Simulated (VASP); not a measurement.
These are PBE GGA, VASP's PBE PAW potentials (set 64) (plane waves; VASP) values and carry that method's errors.

VASP input:

INCAR:
```
SYSTEM = IrO2
PREC = Accurate
ENCUT = 520
EDIFF = 1E-7
NELM = 100
ALGO = Normal
LREAL = .FALSE.
LASPH = .TRUE.
ISMEAR = -5
GGA = PE
LMAXMIX = 6
LWAVE = .FALSE.
LCHARG = .TRUE.
LORBIT = 11
NEDOS = 601
ISIF = 2
LEFG = .TRUE.
```

POSCAR:
```
IrO2
4.5426440
  1.0000000450   0.0000000000   0.0000000000
  0.0000000000   1.0000000450   0.0000000000
  0.0000000000   0.0000000000   0.7015042745
Ir O
2 4
Cartesian
  0.0000000000   0.0000000000   0.0000000000
  0.5000000225   0.5000000225   0.3507521372
  0.3082973912   0.3082973912   0.0000000000
  0.8082974137   0.1917026313   0.3507521372
  0.1917026313   0.8082974137   0.3507521372
  0.6917026538   0.6917026538   0.0000000000
```

File KPOINTS:
```
Regular mesh
0
gamma
8 8 11
```

POTCAR, in this order: Ir O (PBE.64 set). Program: vasp_std.

Question: What will the output report for the number of irreducible k-points (NKPTS), largest plane-wave count, number of space-group operations, FFT grid (NGX, NGY, NGZ)?

Answer: 
| Item | Result |
|---|---|
| number of irreducible k-points (NKPTS) | 90 |
| largest plane-wave count | 1789 |
| number of space-group operations | 16 |
| FFT grid (NGX, NGY, NGZ) | 36 × 36 × 24 |

The compound is IrO2 in the rutile structure. It was relaxed first.
